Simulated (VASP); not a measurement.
Write the native input for VASP 6.6.1 that does the following.

```yaml
Task: single point
Functional: PBEsol
Potentials_or_basis: VASP PAW PBE potentials, release 64 (B, N, Ti_sv)
Cutoff: 520 eV
k_mesh: 1 × 1 × 1
Occupations: fermi-dirac, width 0.02 eV
Spin: collinear spin, typed start
Dipole_correction: no
Further_INCAR_settings: LREAL = Auto; ALGO = Normal; EDIFF = 1e-06; NBANDS = 96
```

The structure of TiB16N16 lies in POSCAR:

```
TiB16N16
1.0
   10.0400000000      0.0000000000      0.0000000000
   -5.0200000000      8.6948950000      0.0000000000
    0.0000000000      0.0000000000     12.0000000000
B N Ti
16 16 1
Direct
    0.0000000000      0.0000000000      0.0833333000
    0.0000000000      0.2500000000      0.0833333000
    0.0000000000      0.5000000000      0.0833333000
    0.0000000000      0.7500000000      0.0833333000
    0.2500000000      0.0000000000      0.0833333000
    0.2500000000      0.2500000000      0.0833333000
    0.2500000000      0.5000000000      0.0833333000
    0.2500000000      0.7500000000      0.0833333000
    0.5000000000      0.0000000000      0.0833333000
    0.5000000000      0.2500000000      0.0833333000
    0.5000000000      0.5000000000      0.0833333000
    0.5000000000      0.7500000000      0.0833333000
    0.7500000000      0.0000000000      0.0833333000
    0.7500000000      0.2500000000      0.0833333000
    0.7500000000      0.5000000000      0.0833333000
    0.7500000000      0.7500000000      0.0833333000
    0.1666667000      0.0833333000      0.0833333000
    0.1666667000      0.3333333000      0.0833333000
    0.1666667000      0.5833333000      0.0833333000
    0.1666667000      0.8333333000      0.0833333000
    0.4166667000      0.0833333000      0.0833333000
    0.4166667000      0.3333333000      0.0833333000
    0.4166667000      0.5833333000      0.0833333000
    0.4166667000      0.8333333000      0.0833333000
    0.6666667000      0.0833333000      0.0833333000
    0.6666667000      0.3333333000      0.0833333000
    0.6666667000      0.5833333000      0.0833333000
    0.6666667000      0.8333333000      0.0833333000
    0.9166667000      0.0833333000      0.0833333000
    0.9166667000      0.3333333000      0.0833333000
    0.9166667000      0.5833333000      0.0833333000
    0.9166667000      0.8333333000      0.0833333000
    0.8920717000      0.2872977000      0.2775000000
```

The cell was built by a generator and needn't be a form met in nature.

These files were run (other wordings do the same):

INCAR

```
PREC = Accurate
ENCUT = 520
EDIFF = 1E-6
ISMEAR = -1
SIGMA = 0.02
LREAL = Auto
LASPH = T
NELM = 150
ALGO = Normal
ISIF = 2
LWAVE = F
LCHARG = F
ISPIN = 2
MAGMOM = 0 0 0 0 0 0 0 0 0 0 0 0 0 0 0 0 0 0 0 0 0 0 0 0 0 0 0 0 0 0 0 0 1
LORBIT = 11
LMAXMIX = 4
GGA = PS
NBANDS = 96
```

KPOINTS

```
regular mesh
0
Gamma
  1 1 1
```

Potentials or basis: VASP PAW PBE potentials, release 64 (B, N, Ti_sv).

Launch:

```bash
$ cat potpaw_PBE.64/B/POTCAR potpaw_PBE.64/N/POTCAR potpaw_PBE.64/Ti_sv/POTCAR > POTCAR
$ mpirun -np 1 vasp_gam > vasp.out
```

It gave:

* Largest force: 0.886 eV/Å
* Band gap on the k mesh: 0.23 eV, direct
* Net moment: 2.01 μB per cell
* Site moments: B +0.00, +0.02, +0.01, -0.00; N +0.00, +0.01, -0.00, +0.02, -0.01; Ti +1.50 μB
* Valence electrons inside the program's atomic spheres: B 2.16, 2.17, 2.18; N 4.00, 4.01; Ti 10.14

Caveat: the PAW data sets were made with another functional, which shifts forces and pressure a little.

It took 13 min on 1 thread of Intel(R) Xeon(R) Platinum 8488C (Sapphire Rapids), with other jobs on the host, peak memory 1.5 GiB.
